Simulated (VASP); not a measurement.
# GeBr4 (P-43m) in VASP: further runs

The runs below take GeBr4 through single point, with PBE.

All numbers are computed with VASP 6.6.1; they aren't measurements. Logs are shortened: lines on timing, memory, paths and dates and some standing lists are left out, and cuts for length are marked.

## (1) The cell of the first run

Symmetry: P-43m, No. 215, cubic system. The conventional cell has a = 5.950 Å, b = 5.950 Å, c = 5.950 Å, α = 90.00°, β = 90.00°, γ = 90.00°. Within 3.0 Å of Ge (site symmetry -43m) lie 4 Br at 2.30 Å. Br (site symmetry 3m) has 1 Ge at 2.30 Å within 3.0 Å.

## (2) Single point, PBE

Input file INCAR:

```
ALGO = Normal ; EDIFF = 1E-6
ENCUT = 500 ; GGA = PE
GGA_COMPAT = False ; ISIF = 2
ISMEAR = 0 ; LASPH = True
LCHARG = False ; LREAL = False
LWAVE = False ; NBANDS = 29
NELM = 120 ; PREC = Accurate
SIGMA = 0.15
```

Input file KPOINTS:

```
k-points
0
Gamma
  2 2 2
```

Input file POSCAR:

```
GeBr4
1.0
    5.9499978740      0.0000000000      0.0000000000
    0.0000000000      5.9499978740      0.0000000000
    0.0000000000      0.0000000000      5.9499978740
Ge Br
1 4
Direct
    0.0000000000      0.0000000000      0.0000000000
    0.7768522704      0.2231477296      0.7768522704
    0.2231477296      0.7768522704      0.7768522704
    0.7768522704      0.7768522704      0.2231477296
    0.2231477296      0.2231477296      0.2231477296
```

Potentials or basis: VASP PAW PBE potentials, release 64 (Ge_d, Br).

On the command line:

```sh
cat potpaw_PBE.64/Ge_d/POTCAR potpaw_PBE.64/Br/POTCAR > POTCAR
mpirun -np 1 vasp_std > vasp.out
```

OUTCAR:

```text
EDIFF = 1E-6
   ENCUT = 500
   GGA = PE
   ISIF = 2
   ISMEAR = 0
   LASPH = True
   LREAL = False
   NELM = 120
   PREC = Accurate

 ion  position               nearest neighbor table
   1  0.000  0.000  0.000-   2 2.30   3 2.30   4 2.30   5 2.30
   2  0.777  0.223  0.777-   1 2.30
   3  0.223  0.777  0.777-   1 2.30
   4  0.777  0.777  0.223-   1 2.30
   5  0.223  0.223  0.223-   1 2.30

  LATTYP: Found a simple cubic cell.
 ALAT       =     5.9499978740

  Lattice vectors:

 A1 = (   5.9499978740,   0.0000000000,   0.0000000000)
 A2 = (   0.0000000000,   5.9499978740,   0.0000000000)
 A3 = (   0.0000000000,   0.0000000000,   5.9499978740)

Analysis of symmetry for initial positions (statically):
=====================================================================
 Subroutine PRICEL returns:
 Original cell was already a primitive cell.

 Routine SETGRP: Setting up the symmetry group for a
 simple cubic supercell.

 Subroutine GETGRP returns: Found 24 space group operations
 (whereof 24 operations were pure point group operations)
 out of a pool of 48 trial point group operations.

The static configuration has the point symmetry T_d .

Analysis of symmetry for dynamics (positions and initial velocities):
=====================================================================
 Subroutine PRICEL returns:
 Original cell was already a primitive cell.

 Routine SETGRP: Setting up the symmetry group for a
 simple cubic supercell.

 Subroutine GETGRP returns: Found 24 space group operations
 (whereof 24 operations were pure point group operations)
 out of a pool of 48 trial point group operations.

The dynamic configuration has the point symmetry T_d .

 Subroutine INISYM returns: Found 24 space group operations
 (whereof 24 operations are pure point group operations),
 and found     1 'primitive' translations

----------------------------------------------------------------------------------------

                                     Primitive cell

  volume of cell :     210.6446

  direct lattice vectors                    reciprocal lattice vectors
     5.949997874  0.000000000  0.000000000     0.168067287  0.000000000  0.000000000
     0.000000000  5.949997874  0.000000000     0.000000000  0.168067287  0.000000000
     0.000000000  0.000000000  5.949997874     0.000000000  0.000000000  0.168067287

  length of vectors
     5.949997874  5.949997874  5.949997874     0.168067287  0.168067287  0.168067287

  position of ions in fractional coordinates (direct lattice)
     0.000000000  0.000000000  0.000000000
     0.776852270  0.223147730  0.776852270
     0.223147730  0.776852270  0.776852270
     0.776852270  0.776852270  0.223147730
     0.223147730  0.223147730  0.223147730

  ion indices of the primitive-cell ions
   primitive index   ion index
                 1           1
                 2           2
                 3           3
                 4           4
                 5           5

----------------------------------------------------------------------------------------

 KPOINTS: k-points

Automatic generation of k-mesh.
 Grid dimensions read from file:
 generate k-points for:    2    2    2

 Generating k-lattice:

  Cartesian coordinates                     Fractional coordinates (reciprocal lattice)
     0.084033643  0.000000000  0.000000000     0.500000000  0.000000000  0.000000000
     0.000000000  0.084033643  0.000000000     0.000000000  0.500000000  0.000000000
     0.000000000  0.000000000  0.084033643     0.000000000  0.000000000  0.500000000

  Length of vectors
     0.084033643  0.084033643  0.084033643

  Shift w.r.t. Gamma in fractional coordinates (k-lattice)
     0.000000000  0.000000000  0.000000000

 Subroutine IBZKPT returns following result:
 ===========================================

 Found      4 irreducible k-points:

 Following reciprocal coordinates:
            Coordinates               Weight
  0.000000  0.000000  0.000000      1.000000
  0.500000  0.000000  0.000000      3.000000
  0.500000  0.500000  0.000000      3.000000
  0.500000  0.500000  0.500000      1.000000
   k-points           NKPTS =      4   k-points in BZ     NKDIM =      4   number of bands    NBANDS=     29
   number of dos      NEDOS =    301   number of ions     NIONS =      5
   total plane-waves  NPLWV = 110592
   dimension x,y,z NGX =    48 NGY =   48 NGZ =   48
   dimension x,y,z NGXF=    96 NGYF=   96 NGZF=   96
   ions per type =               1   4
   NGX,Y,Z   is equivalent  to a cutoff of  13.41, 13.41, 13.41 a.u.
   NGXF,Y,Z  is equivalent  to a cutoff of  26.82, 26.82, 26.82 a.u.
 SYSTEM =  unknown system
   PREC   = accura    normal or accurate (medium, high low for compatibility)
   ISTART =      0    job   : 0-new  1-cont  2-samecut
   ICHARG =      2    charge: 1-file 2-atom 10-const
   ISPIN  =      1    spin polarized calculation?
   LNONCOLLINEAR =      F non collinear calculations
   LSORBIT =      F    spin-orbit coupling
   LASPH  =      T    aspherical Exc in radial PAW
   ENCUT  =  500.0 eV  36.75 Ry    6.06 a.u.  10.85 10.85 10.85*2*pi/ulx,y,z
   NELM   =    120;   NELMIN=  2; NELMDL= -5     # of ELM steps
   EDIFF  = 0.1E-05   stopping-criterion for ELM
   LREAL  =      F    real-space projection
   EDIFFG = 0.1E-04   stopping-criterion for IOM
   NSW    =      0    number of steps for IOM
   IBRION =     -1    ionic relax: 0-MD 1-quasi-New 2-CG
   NFREE  =      0    steps in history (QN), initial steepest desc. (CG)
   ISIF   =      2    stress and relaxation
   ISYM   =      2    0-nonsym 1-usesym 2-fastsym
   POTIM  = 0.5000    time-step for ionic-motion
   TEBEG  =    0.0;   TEEND  =   0.0 temperature during run
   PSTRESS=    0.0 pullay stress
   NELECT =      42.0000    total number of electrons
   NUPDOWN=      -1.0000    fix difference up-down
   EMIN   =  10.00;   EMAX   =-10.00  energy-range for DOS
   EFERMI =   0.00;   METHOD = LEGACY
   ISMEAR =     0;   SIGMA  =   0.15  broadening in eV -4-tet -1-fermi 0-gaus
   EFERMI_NEDOS =   21; number of points for ismear=-14 and -15
   IALGO  =     38    algorithm
   IMIX   =      4    mixing-type and parameters
     AMIX     =   0.40;   BMIX     =  1.00
     AMIX_MAG =   1.60;   BMIX_MAG =  1.00
  volume/ion in A,a.u.               =      42.13       284.30
  Fermi-wavevector in a.u.,A,eV,Ry     =   0.956403  1.807340 12.445351  0.914707
  Thomas-Fermi vector in A             =   2.085328
   LORBIT       =      0    0 simple, 1 ext, 2 COOP (PROOUT), +10 PAW based schemes
   GGA     = PE    functional components
   LHFCALC =     F    Hartree Fock is set to
   AEXX    =    0.0000 exact exchange contribution
   IVDW    =     0    specifies the selected vdW correction
   LEPSILON=     F    determine dielectric tensor
   LRPA    =     F    only Hartree local field effects (RPA)
 non-spin polarized calculation
 Gauss-broadening in eV      SIGMA  =   0.15
  energy-cutoff  :      500.00
  volume of cell :      210.64
 maximum number of plane-waves:      5400
 NGX is ok and might be reduce to    48
   NGX = 21   NGY = 21   NGZ = 21

 number of electron      41.9999994 magnetization

 Free energy of the ion-electron system (eV)
  ---------------------------------------------------
  ext. energy  EPLUGINS =         0.00000000
  ---------------------------------------------------
  free energy    TOTEN  =       -14.13704802 eV

  energy without entropy =      -14.13704802  energy(sigma->0) =      -14.13704802

 E-fermi :  -1.3682     XC(G=0):  -6.7790

 val. band max:       -2.1134179287   @ k =   0.5000   0.5000   0.0000
 cond. band min:       0.4338594136   @ k =   0.5000   0.5000   0.5000
 fundamental gap:      2.5472773423
 Fermi energy:        -1.3681665311

 k-point     1 :       0.0000    0.0000    0.0000
  band No.  band energies     occupation
      1     -26.3522      2.00000
      2     -26.3522      2.00000
      3     -26.3522      2.00000
      4     -26.3012      2.00000
      5     -26.3012      2.00000
      6     -16.3068      2.00000
[... 21 lines left out ...]
     28       6.3923      0.00000
     29       7.0889      0.00000

 k-point     2 :       0.5000    0.0000    0.0000
  band No.  band energies     occupation
      1     -26.3522      2.00000
      2     -26.3522      2.00000
      3     -26.3522      2.00000
      4     -26.3012      2.00000
      5     -26.3012      2.00000
      6     -16.2526      2.00000
[... 21 lines left out ...]
     28       6.7899      0.00000
     29       6.7900      0.00000

 k-point     3 :       0.5000    0.5000    0.0000
  band No.  band energies     occupation
      1     -26.3522      2.00000
      2     -26.3522      2.00000
      3     -26.3522      2.00000
      4     -26.3012      2.00000
      5     -26.3012      2.00000
      6     -16.2086      2.00000
[... 21 lines left out ...]
     28       6.7504      0.00000
     29       6.7504      0.00000

 k-point     4 :       0.5000    0.5000    0.5000
  band No.  band energies     occupation
      1     -26.3522      2.00000
      2     -26.3522      2.00000
      3     -26.3522      2.00000
      4     -26.3012      2.00000
      5     -26.3012      2.00000
      6     -16.1753      2.00000
[... 21 lines left out ...]
     28       6.0922      0.00000
     29       7.1509      0.00000

------------------------ aborting loop because EDIFF is reached ----------------------------------------

  FORCE on cell =-STRESS in cart. coord.  units (eV):
  Direction    XX          YY          ZZ          XY          YZ          ZX
  --------------------------------------------------------------------------------------
  -------------------------------------------------------------------------------------
  Total        0.6941813      0.6941813      0.6941813     -0.0000000     -0.0000000      0.0000000
  in kB        5.2799898      5.2799898      5.2799898     -0.0000000     -0.0000000      0.0000000
  external PRESSURE =       5.2799898 kB  Pullay stress =       0.0000000 kB

 VOLUME and BASIS-vectors are now :
 -----------------------------------------------------------------------------
  energy-cutoff  :      500.00
  volume of cell :      210.64
      direct lattice vectors                 reciprocal lattice vectors
     5.949997874  0.000000000  0.000000000     0.168067287  0.000000000  0.000000000
     0.000000000  5.949997874  0.000000000     0.000000000  0.168067287  0.000000000
     0.000000000  0.000000000  5.949997874     0.000000000  0.000000000  0.168067287

 POSITION                                       TOTAL-FORCE (eV/Angst)
 -----------------------------------------------------------------------------------
      0.00000      0.00000      0.00000        -0.000000      0.000000      0.000000
      4.62227      1.32773      4.62227        -0.027314      0.027314     -0.027314
      1.32773      4.62227      4.62227         0.027314     -0.027314     -0.027314
      4.62227      4.62227      1.32773        -0.027314     -0.027314      0.027314
      1.32773      1.32773      1.32773         0.027314      0.027314      0.027314
 -----------------------------------------------------------------------------------
    total drift:                               -0.000000     -0.000000     -0.000000

  FREE ENERGIE OF THE ION-ELECTRON SYSTEM (eV)
  ---------------------------------------------------
  free  energy   TOTEN  =       -14.1370480158 eV

  energy  without entropy=      -14.1370480158  energy(sigma->0) =      -14.13704802
```

Wall time 42 s (1 thread of Intel Xeon 8259CL, shared host); peak memory 0.32 GiB.

Results:

```
Free energy            : -14.1370 eV
Pressure               : 0.5 GPa
Largest force          : 0.047 eV/Å
Band gap on the k mesh : 2.55 eV (least direct gap 2.62 eV)
```

Forces on the atoms (eV/Å):
```
Ge   0.000  0.000  0.000
Br  -0.027  0.027 -0.027
Br   0.027 -0.027 -0.027
Br  -0.027 -0.027  0.027
Br   0.027  0.027  0.027
```

Caveat: the k points lie up to 0.53 Å⁻¹ apart. A k mesh can miss the band edges.

## (3) Single point, PBE

This run uses another cell than the first one, of 44.86 Å³/atom.

Input file INCAR:

```
PREC = Accurate
ENCUT = 500
EDIFF = 1E-6
ISMEAR = 0
SIGMA = 0.15
LREAL = False
LASPH = True
NELM = 120
ALGO = Normal
ISIF = 2
LWAVE = False
LCHARG = False
GGA = PE
NBANDS = 29
GGA_COMPAT = False
```

Input file KPOINTS:

```
Automatic mesh
0
Gamma
  2 2 2
```

Input file POSCAR:

```
GeBr4
1.0
    6.0759890548      0.0000000000      0.0000000000
    0.0000000000      6.0759890548      0.0000000000
    0.0000000000      0.0000000000      6.0759890548
Ge Br
1 4
Direct
    0.5000000000      0.5000000000      0.5000000000
    0.7180789853      0.7180789853      0.7180789853
    0.2819210147      0.2819210147      0.7180789853
    0.2819210147      0.7180789853      0.2819210147
    0.7180789853      0.2819210147      0.2819210147
```

Potentials or basis: VASP PAW PBE potentials, release 64 (Ge_d, Br).

On the command line:

```sh
cat potpaw_PBE.64/Ge_d/POTCAR potpaw_PBE.64/Br/POTCAR > POTCAR
mpirun -np 1 vasp_std > vasp.out
```

OUTCAR:

```text
PREC = Accurate
   ENCUT = 500
   EDIFF = 1E-6
   ISMEAR = 0
   LREAL = False
   LASPH = True
   NELM = 120
   ISIF = 2
   GGA = PE

 ion  position               nearest neighbor table
   1  0.500  0.500  0.500-   2 2.30   3 2.30   4 2.30   5 2.30
   2  0.718  0.718  0.718-   1 2.30
   3  0.282  0.282  0.718-   1 2.30
   4  0.282  0.718  0.282-   1 2.30
   5  0.718  0.282  0.282-   1 2.30

  LATTYP: Found a simple cubic cell.
[... 306 lines left out ...]
  Direction    XX          YY          ZZ          XY          YZ          ZX
  --------------------------------------------------------------------------------------
  -------------------------------------------------------------------------------------
  Total        0.7399703      0.7399703      0.7399703     -0.0000000      0.0000000     -0.0000000
  in kB        5.2853518      5.2853518      5.2853518     -0.0000000      0.0000000     -0.0000000
  external PRESSURE =       5.2853518 kB  Pullay stress =       0.0000000 kB

 VOLUME and BASIS-vectors are now :
 -----------------------------------------------------------------------------
  energy-cutoff  :      500.00
  volume of cell :      224.31
      direct lattice vectors                 reciprocal lattice vectors
     6.075989055  0.000000000  0.000000000     0.164582258  0.000000000  0.000000000
     0.000000000  6.075989055  0.000000000     0.000000000  0.164582258  0.000000000
     0.000000000  0.000000000  6.075989055     0.000000000  0.000000000  0.164582258

 POSITION                                       TOTAL-FORCE (eV/Angst)
 -----------------------------------------------------------------------------------
      3.03799      3.03799      3.03799        -0.000000     -0.000000     -0.000000
      4.36304      4.36304      4.36304         0.071327      0.071327      0.071327
      1.71295      1.71295      4.36304        -0.071327     -0.071327      0.071327
      1.71295      4.36304      1.71295        -0.071327      0.071327     -0.071327
      4.36304      1.71295      1.71295         0.071327     -0.071327     -0.071327
 -----------------------------------------------------------------------------------
    total drift:                                0.000000      0.000000     -0.000000

  FREE ENERGIE OF THE ION-ELECTRON SYSTEM (eV)
  ---------------------------------------------------
  free  energy   TOTEN  =       -14.1651040838 eV

  energy  without entropy=      -14.1651040838  energy(sigma->0) =      -14.16510408
```

stdout:

```text
POSCAR found type information on POSCAR GeBr
 POSCAR found :  2 types and       5 ions
 scaLAPACK will be used
 LDA part: xc-table for (Slater+PW92), standard interpolation
 POSCAR, INCAR and KPOINTS ok, starting setup
 FFT: planning ... GRIDC
 FFT: planning ... GRID_SOFT
 FFT: planning ... GRID
 WAVECAR not read
 entering main loop
```

Wall time 52 s (1 thread of Intel Xeon 8259CL, shared host); peak memory 0.31 GiB.

Results:

```yaml
Free_energy: -14.1651 eV
Pressure: 0.5 GPa
Largest_force: 0.124 eV/Å
Band_gap_on_the_k_mesh: 2.71 eV (least direct gap 2.78 eV)
```

Forces in eV/Å, atoms in the order of the input:
```
Ge   0.000  0.000  0.000
Br   0.071  0.071  0.071
Br  -0.071 -0.071  0.071
Br  -0.071  0.071 -0.071
Br   0.071 -0.071 -0.071
```

Levels at points of the mesh, in eV from the valence-band top:
| k point | band 19 | band 20 | band 21 | band 22 | band 23 | band 24 |
| --- | --- | --- | --- | --- | --- | --- |
| (0.00, 0.00, 0.00) | -0.34 | -0.34 | -0.34 | 2.71 | 5.64 | 5.64 |
| (0.50, 0.00, 0.00) | -0.51 | -0.17 | -0.17 | 3.24 | 5.41 | 6.19 |
| (0.50, 0.50, 0.00) | -0.30 | -0.30 | 0.00 | 3.22 | 5.55 | 6.18 |
| (0.50, 0.50, 0.50) | -0.07 | -0.07 | -0.07 | 2.71 | 5.85 | 5.85 |

Caveat: the k points lie up to 0.52 Å⁻¹ apart.
